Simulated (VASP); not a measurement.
# Mo11P9 in VASP: notebook, part 2 of 3

VASP 6.6.1. The steps go on from the part before.

## Step 3: Single point, PBE

File INCAR:

```
PREC = Accurate
ENCUT = 520
EDIFF = 1E-7
ISMEAR = -1
SIGMA = 0.2473
LREAL = Auto
LASPH = True
NELM = 100
ALGO = Normal
ISIF = 2
LWAVE = False
LCHARG = False
GGA = PE
ISYM = 0
NBANDS = 116
```

File KPOINTS:

```
Automatic mesh
0
Gamma
  1 1 1
  0.25 0.25 0.25
```

File POSCAR:

```
Mo11P9
1.0
    6.0950450000     -0.0853850000      0.1792640000
   -0.0853850000      6.7216350000      0.1703940000
    0.1792640000      0.1703940000      6.7463690000
Mo P
11 9
Direct
    0.6914420626      0.7783666924      0.1817785709
    0.7654518658      0.4006711656      0.9010104656
    0.3699724061      0.6144551153      0.0669336056
    0.4390435085      0.2091955997      0.2247982032
    1.0111680053      0.3537340159      0.2586748256
    0.1420339808     -0.0864059331      0.1038341474
    0.3201447260      0.8609534700      0.4413100247
    0.5600198307      1.0294158011      0.8288144821
    0.0345252103      0.3053134396      0.6687760919
    0.6503626055      0.5832669964      0.4929595759
    0.8950223239     -0.0250737471      0.4265705203
    0.2910391971      0.2715486090      0.9193266623
    0.3409204448      0.3840917175      0.4871542475
    0.0585437512     -0.0425691375      0.7253070116
    0.7765077281      0.1259208128      1.1108041922
    0.0365787726      0.6553073626      0.3356008692
    0.0021150068      0.6485647100      0.9128862237
    0.3561827526      0.6046602242      0.7186775258
    0.6962674973      0.7312561070      0.7882094280
    0.6815950524      0.2372920280      0.5559268114
```

Potentials or basis: VASP PAW PBE potentials, release 64 (Mo_sv, P).

Launch:

```
$ cat potpaw_PBE.64/Mo_sv/POTCAR potpaw_PBE.64/P/POTCAR > POTCAR
$ mpirun -np 1 vasp_std > vasp.out
```

OUTCAR:

```text
PREC = Accurate
   ENCUT = 520
   EDIFF = 1E-7
   ISMEAR = -1
   LREAL = Auto
   LASPH = True
   NELM = 100
   ISIF = 2
   GGA = PE
   ISYM = 0

 ion  position               nearest neighbor table
   1  0.691  0.778  0.182-  15 2.40   3 2.41  10 2.42  11 2.53  16 2.54  19 2.69  17 2.74   7 2.87
                             6 2.88   8 3.01   2 3.27   4 3.33
   2  0.765  0.401  0.901-  17 2.18  15 2.28   9 2.33  19 2.37  20 2.69   8 2.84   5 2.92  12 2.99
                             3 3.03   4 3.08  10 3.08  18 3.16   1 3.27
   3  0.370  0.614  0.067-  18 2.36   1 2.41   6 2.49  17 2.54  12 2.60  16 2.68  19 2.73   4 2.93
                             5 2.97   2 3.03   7 3.10  13 3.16   8 3.30  10 3.43
   4  0.439  0.209  0.225-  13 2.24  15 2.25  12 2.32   7 2.76  20 2.76   5 2.81   6 2.84   3 2.93
                             8 3.05   2 3.08   1 3.33  10 3.44
   5  0.011  0.354  0.259-  16 2.12  15 2.36  13 2.61   9 2.78  11 2.79   4 2.81  20 2.83  12 2.86
                             2 2.92   3 2.97  17 2.99  10 3.12   6 3.29
   6  0.142  0.914  0.104-  16 2.33  17 2.42   3 2.49   7 2.59  11 2.64  14 2.64  15 2.68  12 2.76
                             4 2.84   1 2.88   8 3.13   5 3.29
   7  0.320  0.861  0.441-  16 2.35  18 2.50  14 2.55   6 2.59  11 2.73   4 2.76  10 2.81   1 2.87
                             3 3.10  13 3.21   8 3.30
   8  0.560  0.029  0.829-  19 2.21  20 2.33  12 2.42  15 2.48   2 2.84   1 3.01   4 3.05   6 3.13
                            14 3.14  14 3.20  18 3.22   3 3.30   7 3.30  11 3.35   9 3.49
   9  0.035  0.305  0.669-  13 2.21   2 2.33  14 2.36  20 2.36  12 2.37   5 2.78  18 2.82  17 2.91
                            11 2.96  16 3.17  10 3.27   8 3.49
  10  0.650  0.583  0.493-  13 2.29  19 2.30  18 2.30  20 2.36   1 2.42  16 2.55   7 2.81  11 2.99
                             2 3.08   5 3.12   9 3.27   3 3.43   4 3.44
  11  0.895  0.975  0.427-  14 2.30  20 2.39  16 2.43  15 2.47   1 2.53   6 2.64   7 2.73   5 2.79
                             9 2.96  10 2.99  19 3.05   8 3.35
  12  0.291  0.272  0.919-   4 2.32   9 2.37   8 2.42  18 2.57   3 2.60   6 2.76   5 2.86  14 2.92
                             2 2.99
  13  0.341  0.384  0.487-  18 2.21   9 2.21   4 2.24  10 2.29  20 2.38   5 2.61  16 2.83   3 3.16
                             7 3.21
  14  0.059  0.957  0.725-  11 2.30   9 2.36  17 2.38   7 2.55   6 2.64  19 2.65  12 2.92   8 3.14
                             8 3.20
  15  0.777  0.126  0.111-   4 2.25   2 2.28   5 2.36   1 2.40  11 2.47   8 2.48   6 2.68
  16  0.037  0.655  0.336-   5 2.12   6 2.33   7 2.35  11 2.43   1 2.54  10 2.55   3 2.68  13 2.83
                            17 2.88   9 3.17
  17  0.002  0.649  0.913-  19 2.16   2 2.18  14 2.38   6 2.42  18 2.50   3 2.54   1 2.74  16 2.88
                             9 2.91   5 2.99
  18  0.356  0.605  0.719-  13 2.21  10 2.30  19 2.30   3 2.36  17 2.50   7 2.50  12 2.57   9 2.82
                             2 3.16   8 3.22
  19  0.696  0.731  0.788-  17 2.16   8 2.21  10 2.30  18 2.30   2 2.37  14 2.65   1 2.69   3 2.73
                            11 3.05
  20  0.682  0.237  0.556-   8 2.33  10 2.36   9 2.36  13 2.38  11 2.39   2 2.69   4 2.76   5 2.83

IMPORTANT INFORMATION: All symmetrisations will be switched off!
NOSYMM: (Re-)initialisation of all symmetry stuff for point group C_1.

----------------------------------------------------------------------------------------

                                     Primitive cell

  volume of cell :     275.9424

  direct lattice vectors                    reciprocal lattice vectors
     6.095045000 -0.085385000  0.179264000     0.164228473  0.002198228 -0.004419387
    -0.085385000  6.721635000  0.170394000     0.002198228  0.148898067 -0.003819151
     0.179264000  0.170394000  6.746369000    -0.004419387 -0.003819151  0.148441776

  length of vectors
[... 80 lines left out ...]
   dimension x,y,z NGXF=    96 NGYF=  100 NGZF=  100
   ions per type =              11   9
   NGX,Y,Z   is equivalent  to a cutoff of  13.09, 12.36, 12.31 a.u.
   NGXF,Y,Z  is equivalent  to a cutoff of  26.17, 24.72, 24.63 a.u.
 SYSTEM =  unknown system
   PREC   = accura    normal or accurate (medium, high low for compatibility)
   ISTART =      0    job   : 0-new  1-cont  2-samecut
   ICHARG =      2    charge: 1-file 2-atom 10-const
   ISPIN  =      1    spin polarized calculation?
   LNONCOLLINEAR =      F non collinear calculations
   LSORBIT =      F    spin-orbit coupling
   LASPH  =      T    aspherical Exc in radial PAW
   ENCUT  =  520.0 eV  38.22 Ry    6.18 a.u.  11.34 12.50 12.55*2*pi/ulx,y,z
   NELM   =    100;   NELMIN=  2; NELMDL= -5     # of ELM steps
   EDIFF  = 0.1E-06   stopping-criterion for ELM
   LREAL  =      T    real-space projection
   EDIFFG = 0.1E-05   stopping-criterion for IOM
   NSW    =      0    number of steps for IOM
   IBRION =     -1    ionic relax: 0-MD 1-quasi-New 2-CG
   NFREE  =      0    steps in history (QN), initial steepest desc. (CG)
   ISIF   =      2    stress and relaxation
   ISYM   =      0    0-nonsym 1-usesym 2-fastsym
   POTIM  = 0.5000    time-step for ionic-motion
   TEBEG  =    0.0;   TEEND  =   0.0 temperature during run
   PSTRESS=    0.0 pullay stress
   NELECT =     199.0000    total number of electrons
   NUPDOWN=      -1.0000    fix difference up-down
   EMIN   =  10.00;   EMAX   =-10.00  energy-range for DOS
   EFERMI =   0.00;   METHOD = LEGACY
   ISMEAR =    -1;   SIGMA  =   0.25  broadening in eV -4-tet -1-fermi 0-gaus
   EFERMI_NEDOS =   21; number of points for ismear=-14 and -15
   IALGO  =     38    algorithm
   IMIX   =      4    mixing-type and parameters
     AMIX     =   0.40;   BMIX     =  1.00
     AMIX_MAG =   1.60;   BMIX_MAG =  1.00
  volume/ion in A,a.u.               =      13.80        93.11
  Fermi-wavevector in a.u.,A,eV,Ry     =   1.468091  2.774290 29.324527  2.155292
  Thomas-Fermi vector in A             =   2.583631
   LORBIT       =      0    0 simple, 1 ext, 2 COOP (PROOUT), +10 PAW based schemes
   GGA     = PE    functional components
   LHFCALC =     F    Hartree Fock is set to
   AEXX    =    0.0000 exact exchange contribution
   IVDW    =     0    specifies the selected vdW correction
   LEPSILON=     F    determine dielectric tensor
   LRPA    =     F    only Hartree local field effects (RPA)
 non-spin polarized calculation
  energy-cutoff  :      520.00
  volume of cell :      275.94
 maximum number of plane-waves:      7423
 NGX is ok and might be reduce to    48
   NGX = 23   NGY = 25   NGZ = 25

 number of electron     199.0000002 magnetization

 Free energy of the ion-electron system (eV)
  ---------------------------------------------------
  ext. energy  EPLUGINS =         0.00000000
  ---------------------------------------------------
  free energy    TOTEN  =      -164.28092713 eV

  energy without entropy =     -161.56360628  energy(sigma->0) =     -162.92226671

 E-fermi :  12.7050     XC(G=0): -12.8868

 val. band max:       12.6418277692   @ k =   0.2500   0.2500   0.2500
 cond. band min:      12.8050333529   @ k =   0.2500   0.2500   0.2500
 fundamental gap:      0.1632055837
 Fermi energy:        12.7049914332

 k-point     1 :       0.2500    0.2500    0.2500
  band No.  band energies     occupation
      1     -48.3698      2.00000
      2     -48.2894      2.00000
      3     -48.2500      2.00000
      4     -48.1475      2.00000
      5     -48.0959      2.00000
      6     -48.0723      2.00000
[... 103 lines left out ...]
    110      14.1750      0.00523
    111      14.3257      0.00285
 [bands above 111 left out]

------------------------ aborting loop because EDIFF is reached ----------------------------------------

  FORCE on cell =-STRESS in cart. coord.  units (eV):
  Direction    XX          YY          ZZ          XY          YZ          ZX
  --------------------------------------------------------------------------------------
  -------------------------------------------------------------------------------------
  Total       51.2446853     60.4528841     53.2193158      1.6991032      1.5225163      2.6416945
  in kB      297.5370176    351.0016841    309.0021218      9.8653369      8.8400378     15.3382133
  external PRESSURE =     319.1802745 kB  Pullay stress =       0.0000000 kB

 VOLUME and BASIS-vectors are now :
 -----------------------------------------------------------------------------
  energy-cutoff  :      520.00
  volume of cell :      275.94
      direct lattice vectors                 reciprocal lattice vectors
     6.095045000 -0.085385000  0.179264000     0.164228473  0.002198228 -0.004419387
    -0.085385000  6.721635000  0.170394000     0.002198228  0.148898067 -0.003819151
     0.179264000  0.170394000  6.746369000    -0.004419387 -0.003819151  0.148441776

 POSITION                                       TOTAL-FORCE (eV/Angst)
 -----------------------------------------------------------------------------------
      4.18050      5.20383      1.48292         1.268094      1.494047     -2.686654
      4.79277      2.78133      6.28404        -4.417954      0.734373      0.917011
      2.21453      4.10996      0.62258        -0.579554     -2.532185     -0.419824
      2.69843      1.40695      1.63092         0.569802     -0.661373      0.425977
      0.08424      2.42079      1.80739         0.032936     -2.646865     -1.391323
      0.80631      6.14641      0.88164        -0.633330      3.178361     -2.678763
[... 12 lines left out ...]
      4.32264      4.99009      5.56697        -0.183816     -0.201773      0.099451
      4.23375      1.63152      3.91311        -0.992387     -0.081541     -0.456953
 -----------------------------------------------------------------------------------
    total drift:                                0.004823      0.004734      0.001797

  FREE ENERGIE OF THE ION-ELECTRON SYSTEM (eV)
  ---------------------------------------------------
  free  energy   TOTEN  =      -164.2809271343 eV

  energy  without entropy=     -161.5636062763  energy(sigma->0) =     -162.92226671
```

Run time: 3.2 min. Hardware: 1 thread of Intel Xeon 8259CL, shared host; peak memory 0.34 GiB.

Results:

```yaml
Free_energy: -164.2809 eV
Pressure: 31.9 GPa
Largest_force: 4.571 eV/Å
Band_gap_on_the_k_mesh: zero (an odd number of electrons rules out a gap without spin polarisation)
```

Forces on the atoms (eV/Å):
```
Mo   1.268  1.494 -2.687
Mo  -4.418  0.734  0.917
Mo  -0.580 -2.532 -0.420
Mo   0.570 -0.661  0.426
Mo   0.033 -2.647 -1.391
Mo  -0.633  3.178 -2.679
Mo   0.737 -0.210  2.174
Mo  -0.493  0.759  0.937
Mo   0.858 -1.276 -0.228
Mo   1.512 -1.857 -0.102
Mo  -1.358  1.500  1.762
P   -0.843 -0.319  0.550
P   -0.574 -0.021 -2.112
P    2.246 -0.106  0.968
P    1.659 -1.910 -0.583
P    0.670  1.880  1.456
P    2.538  0.653  1.294
P   -2.017  1.624  0.075
P   -0.184 -0.202  0.099
P   -0.992 -0.082 -0.457
```

Levels at points of the mesh, in eV from the Fermi level:
| k point | band 97 | band 98 | band 99 | band 100 | band 101 | band 102 | band 103 | band 104 |
| --- | --- | --- | --- | --- | --- | --- | --- | --- |
| (0.25, 0.25, 0.25) | -0.45 | -0.26 | -0.12 | -0.06 | 0.10 | 0.35 | 0.48 | 0.64 |

Caveat: the k points lie up to 1.03 Å⁻¹ apart, too coarse for converged energies and pressures of a metal; the atoms stand as in a frame of molecular dynamics.

## Step 4: Single point, PBE

File INCAR:

```
PREC = Accurate
ENCUT = 520
EDIFF = 1E-6
ISMEAR = -1
SIGMA = 0.1784
LREAL = Auto
LASPH = True
NELM = 60
ALGO = Normal
ISIF = 2
LWAVE = False
LCHARG = True
GGA = PE
LELF = True
LVHAR = True
NBANDS = 116
ISYM = 0
```

KPOINTS is that of step 3.

File POSCAR:

```
Mo11P9
1.0
    6.0950450000     -0.0853850000      0.1792640000
   -0.0853850000      6.7216350000      0.1703940000
    0.1792640000      0.1703940000      6.7463690000
Mo P
11 9
Direct
    0.6821569729      0.8416109983      0.1051271207
    0.6558438720      0.3994076139      0.8793093208
    0.3286025019      0.6054585779      0.0967179370
    0.4939636367      0.1737695847      0.2384847031
    0.0218035352      0.3459872829      0.3127543504
    0.1284313625      0.9568342190      0.1469695877
    0.4051380024      0.8389448787      0.4596960480
    0.4158904413      0.0219035682      0.8299060694
   -0.0144996889      0.2318464029      0.7211289564
    0.6952389363      0.5299655841      0.4814826659
    0.7903825830      0.9464917420      0.4731668758
    0.2627907675      0.2759454380      0.9241456595
    0.3268271089      0.4264715284      0.4534559962
    0.0734670379      0.9132088819      0.7358780243
    0.8661922251      0.1736153039      0.0825740351
    0.0382426608      0.7020854342      0.3737885257
   -0.0410306179      0.6129999109      1.0338799739
    0.1688822750      0.5697126600      0.7569776970
    0.5738062712      0.7247480010      0.7347965227
    0.6180817278      0.2002312216      0.5983175540
```

Launch:

```
$ cat potpaw_PBE.64/Mo_sv/POTCAR potpaw_PBE.64/P/POTCAR > POTCAR
$ mpirun -np 1 vasp_std > vasp.out
```

It took 3.6 min on 1 thread of Intel Xeon 8259CL, shared host; peak memory 0.34 GiB.

The run converged. Its results:

```yaml
Free_energy: -165.3497 eV
Pressure: 29.2 GPa
Largest_force: 6.918 eV/Å
Band_gap_on_the_k_mesh: zero (an odd number of electrons rules out a gap without spin polarisation)
```

Forces in eV/Å, atoms in the order of the input:
```
Mo  -0.242 -1.293  0.155
Mo  -0.151  0.780  1.493
Mo   0.761 -1.157 -0.352
Mo  -0.438  2.513 -0.013
Mo  -0.983 -1.333  0.462
Mo   1.299 -0.325 -0.591
Mo  -3.313 -0.108 -2.660
Mo   2.729 -3.711  0.055
Mo   0.185  2.232 -2.466
Mo  -0.461 -0.011 -2.035
Mo   2.627 -0.770  0.101
P   -0.579  4.799  4.949
P    1.603  0.516  0.187
P   -0.061 -3.135 -0.680
P   -2.683  0.008 -1.642
P    0.498 -0.761  0.802
P   -1.563 -0.202  0.526
P   -0.449  0.412  0.086
P    1.679 -0.843  3.145
P   -0.458  2.389 -1.522
```

Stress tensor (GPa, compression positive):
```
31.95 -5.82  0.07
-5.82 33.39  6.25
 0.07  6.25 22.17
```

Levels at points of the mesh, in eV from the Fermi level:
| k point | band 95 | band 96 | band 97 | band 98 | band 99 | band 100 | band 101 | band 102 | band 103 | band 104 |
| --- | --- | --- | --- | --- | --- | --- | --- | --- | --- | --- |
| (0.25, 0.25, 0.25) | -0.77 | -0.58 | -0.35 | -0.26 | -0.13 | 0.03 | 0.11 | 0.31 | 0.34 | 0.45 |

Caveat: the k points lie up to 1.03 Å⁻¹ apart, too coarse for converged energies and pressures of a metal; the atoms stand as in a frame of molecular dynamics.

[end of part 2 of 3]
